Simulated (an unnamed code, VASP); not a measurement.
# Cross-check of Al20Se between VASP and the unnamed code, part 3 of 3

Aim: how closely do two programs agree when they are given the same cell, functional and k mesh? Of the first pair: The cell is taken from a series of runs on this material, whose earlier steps may have relaxed, scaled, displaced or heated it; both programs get it as it stands.

VASP 6.6.1 and the unnamed code.

So far. Step 4 (Differences): The forces differ by 1.9 meV/Å r.m.s., which is 4.0 % of the r.m.s. force of 0.048 eV/Å (both taken over all components). Where the cell holds vacuum, a pressure given here is an average over it and none of the material.

### Step 6. VASP: single point, PBE, start cell, pair 2

Level of this step: PBE; plane waves and PAW (Se, Al) (VASP).

The same cell, functional, mesh and smearing now go to VASP, with its own data sets.

INCAR reads:

```
SYSTEM = Al20Se
PREC = Accurate
ENCUT = 400
EDIFF = 1E-06
NELM = 120
ISMEAR = -1
SIGMA = 0.05
LREAL = .FALSE.
ALGO = Normal
GGA = PE
NBANDS = 54
LORBIT = 11
LWAVE = .FALSE.
LCHARG = .FALSE.
ISIF = 2
LDIPOL = .TRUE.
IDIPOL = 3
DIPOL = 0.5 0.5 0.464
LVHAR = .TRUE.
LASPH = .TRUE.
GGA_COMPAT = .FALSE.
NELMDL = -8
KPAR = 4
```

POSCAR reads:

```
Al20Se
1.0
    5.7134227920      0.0000000000      0.0000000000
    0.0000000000      5.7134227920      0.0000000000
    0.0000000000      0.0000000000     25.4300000000
Se Al
1 20
Direct
    0.0017490391      0.0000000000      0.7050727487
    0.0000000000      0.0000000000      0.6126622100
    0.4999999307      0.0000000000      0.6126622100
    0.0000000000      0.5000000000      0.6126622100
    0.4999999307      0.5000000000      0.6126622100
    0.2500000529      0.2500000347      0.5332284703
    0.7499999835      0.2500000347      0.5332284703
    0.2500000529      0.7499999653      0.5332284703
    0.7499999835      0.7499999653      0.5332284703
    0.0000000000      0.0000000000      0.4537947306
    0.4999999307      0.0000000000      0.4537947306
    0.0000000000      0.5000000000      0.4537947306
    0.4999999307      0.5000000000      0.4537947306
    0.2500000529      0.2500000347      0.3743609910
    0.7499999835      0.2500000347      0.3743609910
    0.2500000529      0.7499999653      0.3743609910
    0.7499999835      0.7499999653      0.3743609910
    0.0000000000      0.0000000000      0.2949272513
    0.4999999307      0.0000000000      0.2949272513
    0.0000000000      0.5000000000      0.2949272513
    0.4999999307      0.5000000000      0.2949272513
```

KPOINTS reads:

```
Automatic mesh
0
Gamma
6 6 1
0 0 0
```

Potentials, in the order of the species: Se and Al (PBE family, release 64).

Command:

```bash
> mpirun -np 4 vasp_std
```

Numbers of over 12 decimals in the logs are rounded to 6 here.

The program printed:

```text
[banner, memory and clock lines left out]
running    4 mpi-ranks, on    1 nodes
[...]
[... a notice as in an earlier step ...]

 LDA part: xc-table for (Slater+PW92), standard interpolation
 POSCAR, INCAR and KPOINTS ok, starting setup
[...]
entering main loop
       N       E                     dE             d eps       ncg     rms          rms(c)
DAV:   1     0.185522012529E+03    0.18552E+03   -0.17912E+04  1728   0.727E+02
DAV:   2    -0.594354170725E+02   -0.24496E+03   -0.22940E+03  2314   0.141E+02
DAV:   3    -0.766912533889E+02   -0.17256E+02   -0.16418E+02  2122   0.347E+01
DAV:   4    -0.774499198731E+02   -0.75867E+00   -0.75550E+00  2408   0.874E+00
[...]
DAV:  30    -0.749422148977E+02   -0.55909E-05   -0.30330E-07  1416   0.126E-03    0.596E-04
DAV:  31    -0.749422163938E+02   -0.14961E-05   -0.11047E-07  1400   0.873E-04    0.468E-04
DAV:  32    -0.749422170993E+02   -0.70554E-06   -0.59119E-08  1420   0.816E-04
   1 F= -.74942217E+02 E0= -.74895135E+02  d E =-.941646E-01
```

Hardware: 4 MPI ranks of AMD EPYC 7R43 (Zen 3), shared host.

From OUTCAR (step 6):

```text
  Total       -5.0139829     -5.0137036     -2.1725269      0.0000000      0.0000000      0.0059974
  in kB       -9.6773032     -9.6767640     -4.1931139      0.0000000      0.0000000      0.0115754
  external PRESSURE =      -7.8490604 kB  Pullay stress =       0.0000000 kB

 POSITION                                       TOTAL-FORCE (eV/Angst)
 -----------------------------------------------------------------------------------
      0.00999      0.00000     17.93000         0.004893      0.000000     -1.257679
      0.00000      0.00000     15.58000        -0.003716      0.000000      0.416257
      2.85671      0.00000     15.58000        -0.005166      0.000000      0.347906
      0.00000      2.85671     15.58000         0.000137      0.000000      0.347819
      2.85671      2.85671     15.58000         0.001609      0.000000      0.136346
      1.42836      1.42836     13.56000        -0.014804     -0.016130     -0.005630
      4.28507      1.42836     13.56000         0.016155     -0.014824     -0.006496
      1.42836      4.28507     13.56000        -0.014804      0.016130     -0.005630
      4.28507      4.28507     13.56000         0.016155      0.014824     -0.006496
      0.00000      0.00000     11.54000         0.000810      0.000000      0.002181
      2.85671      0.00000     11.54000        -0.000758      0.000000      0.045866
      0.00000      2.85671     11.54000        -0.000663      0.000000      0.045868
      2.85671      2.85671     11.54000         0.000024      0.000000     -0.054083
      1.42836      1.42836      9.52000        -0.025497     -0.025678      0.111576
[...]
-----------------------------------------------------------------------------------
    total drift:                                0.000025      0.000000     -0.000013

  FREE ENERGIE OF THE ION-ELECTRON SYSTEM (eV)
  ---------------------------------------------------
  free  energy   TOTEN  =       -74.9422170993 eV

  energy  without entropy=      -74.8480524576  energy(sigma->0) =      -74.89513478

[... 1 part as in an earlier step ...]

[... 2 further parts left out ...]
[key lines of the parts left out:]
E-fermi :   0.4988
```

### Step 7. Comparison

What differs besides the data sets and the points named for the pairs above, as far as they apply: the data sets hold 76 valence electrons in the unnamed code (on its default PAW (the set named soft_2) files) and 66 in VASP. Total energies have different zeros and are not compared.

Forces on 8 of the 21 atoms, those with the largest forces and the largest differences (eV/Å; atoms numbered as in POSCAR):

```
atom        unnamed x, y, z           VASP x, y, z
 Se1   0.005, 0.000, -1.266   0.005, 0.000, -1.258
 Al2   -0.004, 0.000, 0.427   -0.004, 0.000, 0.416
 Al3   -0.005, 0.000, 0.348   -0.005, 0.000, 0.348
 Al4    0.000, 0.000, 0.348    0.000, 0.000, 0.348
 Al5    0.002, 0.000, 0.137    0.002, 0.000, 0.136
 Al7  0.016, -0.015, -0.006  0.016, -0.015, -0.006
Al19   0.000, 0.000, -0.120   0.000, 0.000, -0.119
Al20   0.001, 0.000, -0.120   0.001, 0.000, -0.119
```

The forces differ by 1.7 meV/Å r.m.s., which is 0.9 % of the r.m.s. force of 0.184 eV/Å (both taken over all components). Where the cell holds vacuum, a pressure given here is an average over it and none of the material.

### Step 8. The unnamed code: relaxation, PBE

This run makes the geometry at which the two programs are then compared.

The structure compared here is the end of the unnamed-code relaxation.

This is the run of step 5 again, met here at its other cell.

### Step 9. VASP: single point, PBE, relaxed atoms in a fixed cell, pair 3

The same cell, functional, mesh and smearing now go to VASP, with its own data sets.

INCAR is that of step 6.

POSCAR reads:

```
Al20Se
1.0
    5.7134227920      0.0000000000      0.0000000000
    0.0000000000      5.7134227920      0.0000000000
    0.0000000000      0.0000000000     25.4300000000
Se Al
1 20
Direct
    0.2478417124      0.0000000000      0.6872638886
    0.9864422353      0.0000000000      0.6134278352
    0.5106819600      0.0000000000      0.6134861980
    0.9964954550      0.5000000000      0.6134024736
    0.5060146044      0.5000000000      0.6133461046
    0.2500518668      0.2463892097      0.5338502922
    0.7502919894      0.2527622610      0.5323125422
    0.2500518668      0.7536107903      0.5338502922
    0.7502919894      0.7472377390      0.5323125422
    0.0000000000      0.0000000000      0.4537947310
    0.5000000000      0.0000000000      0.4537947310
    0.0000000000      0.5000000000      0.4537947310
    0.5000000000      0.5000000000      0.4537947310
    0.2500000000      0.2500000000      0.3743609910
    0.7500000000      0.2500000000      0.3743609910
    0.2500000000      0.7500000000      0.3743609910
    0.7500000000      0.7500000000      0.3743609910
    0.0000000000      0.0000000000      0.2949272510
    0.5000000000      0.0000000000      0.2949272510
    0.0000000000      0.5000000000      0.2949272510
    0.5000000000      0.5000000000      0.2949272510
```

KPOINTS is that of step 6.

Command:

```bash
> mpirun -np 4 vasp_std
```

The program printed:

```text
[... set-up lines as in an earlier step ...]
 entering main loop
       N       E                     dE             d eps       ncg     rms          rms(c)
DAV:   1     0.189363804659E+03    0.18936E+03   -0.17929E+04  1728   0.727E+02
DAV:   2    -0.600777776254E+02   -0.24944E+03   -0.23436E+03  2402   0.142E+02
DAV:   3    -0.776487076258E+02   -0.17571E+02   -0.16795E+02  2066   0.349E+01
DAV:   4    -0.784682342309E+02   -0.81953E+00   -0.81610E+00  2344   0.898E+00
[...]
DAV:  29    -0.758300788587E+02   -0.19857E-05   -0.12684E-07  1396   0.102E-03    0.709E-04
DAV:  30    -0.758300807349E+02   -0.18761E-05   -0.99351E-08  1358   0.884E-04    0.525E-04
DAV:  31    -0.758300815168E+02   -0.78198E-06   -0.55424E-08  1340   0.707E-04
   1 F= -.75830082E+02 E0= -.75789240E+02  d E =-.816832E-01
```

Parts of OUTCAR (step 9):

```text
  Total       -5.1942883     -3.7799111      0.7839677      0.0000000      0.0000000      0.0052100
  in kB      -10.0253039     -7.2954668      1.5131072      0.0000000      0.0000000      0.0100555
  external PRESSURE =      -5.2692212 kB  Pullay stress =       0.0000000 kB

 POSITION                                       TOTAL-FORCE (eV/Angst)
 -----------------------------------------------------------------------------------
      1.41602      0.00000     17.47712         0.004926      0.000000      0.012434
      5.63596      0.00000     15.59947        -0.007061      0.000000     -0.015158
      2.91774      0.00000     15.60095         0.004182      0.000000     -0.005428
      5.69340      2.85671     15.59882        -0.001171      0.000000     -0.009276
      2.89108      2.85671     15.59739        -0.001129      0.000000     -0.010227
      1.42865      1.40773     13.57581         0.003651     -0.007357      0.015910
      4.28674      1.44414     13.53671        -0.004520     -0.002787      0.008516
      1.42865      4.30570     13.57581         0.003651      0.007357      0.015910
      4.28674      4.26929     13.53671        -0.004520      0.002787      0.008516
      0.00000      0.00000     11.54000         0.110203      0.000000     -0.039208
      2.85671      0.00000     11.54000        -0.106157      0.000000     -0.035931
      0.00000      2.85671     11.54000         0.051771      0.000000     -0.006758
      2.85671      2.85671     11.54000        -0.052853      0.000000     -0.005835
      1.42836      1.42836      9.52000        -0.000913     -0.083858      0.132970
[...]
-----------------------------------------------------------------------------------
    total drift:                               -0.000009     -0.000000     -0.000047

  FREE ENERGIE OF THE ION-ELECTRON SYSTEM (eV)
  ---------------------------------------------------
  free  energy   TOTEN  =       -75.8300815168 eV

  energy  without entropy=      -75.7483982928  energy(sigma->0) =      -75.78923990

[... 2 parts as in an earlier step ...]

[... 1 further part left out ...]
[key lines of the parts left out:]
E-fermi :   0.6875
```

### Step 10. Differences

What differs besides the data sets and the points named for the pairs above, as far as they apply: the data sets hold 76 valence electrons in the unnamed code (on its default PAW (the set named soft_2) files) and 66 in VASP. Total energies have different zeros and are not compared.

Both answers:

```
                                   quantity  unnamed  VASP  difference
 work function, lower of the two faces (eV)    4.32  4.33        0.00
work function, higher of the two faces (eV)    4.86  4.86        0.00
```

Forces on 10 of the 21 atoms, those with the largest forces and the largest differences (eV/Å; atoms numbered as in POSCAR):

```
atom        unnamed x, y, z           VASP x, y, z
 Se1    0.005, 0.000, 0.003    0.005, 0.000, 0.012
 Al2  -0.002, 0.000, -0.010  -0.007, 0.000, -0.015
 Al3   -0.001, 0.000, 0.000   0.004, 0.000, -0.005
Al14  -0.001, -0.084, 0.132  -0.001, -0.084, 0.133
Al15   0.000, -0.045, 0.140   0.000, -0.045, 0.141
Al16   -0.001, 0.084, 0.132   -0.001, 0.084, 0.133
Al17    0.000, 0.045, 0.140    0.000, 0.045, 0.141
Al18  -0.010, 0.000, -0.129  -0.010, 0.000, -0.128
Al20   0.069, 0.000, -0.113   0.069, 0.000, -0.112
Al21  -0.069, 0.000, -0.113  -0.068, 0.000, -0.112
```

The forces differ by 1.8 meV/Å r.m.s., which is 3.3 % of the r.m.s. force of 0.055 eV/Å (both taken over all components). Where the cell holds vacuum, a pressure given here is an average over it and none of the material.

### Step 11. What came out

```json
{
  "r.m.s. force difference (single point, PBE, pair 1)": "1.9 meV/Å",
  "r.m.s. force difference (single point, PBE, start cell, pair 2)": "1.7 meV/Å",
  "r.m.s. force difference (single point, PBE, relaxed atoms in a fixed cell, pair 3)": "1.8 meV/Å"
}
```

The r.m.s. force difference is 1.9 meV/Å (single point, PBE, pair 1), within the 12 meV/Å picked in this series as the mark of a large difference. The data sets hold unlike numbers of valence electrons (76 in the unnamed code and 66 in VASP), so part of the differences may come from the potentials. Pairs 1 and 3 hold one cell, so they aren't independent. Such differences can come from data sets, numerical settings and the points named under the comparisons, not from the functional's error against experiment.

[Lines on the potential files, build, host, timing and source positions are cut from VASP's logs without a mark.]

[Logs are printed without paths, hosts, clocks, repeated set-up lines and the standing remarks that a program may print on its own settings, such as how far it seeks lower states.]

[Hosts, paths, dates, database ids (printed as entryN), source tags and the programs' standing remarks are cut or masked in the printed files.]

[VASP runs that did not converge can be left out without a line of their own.]
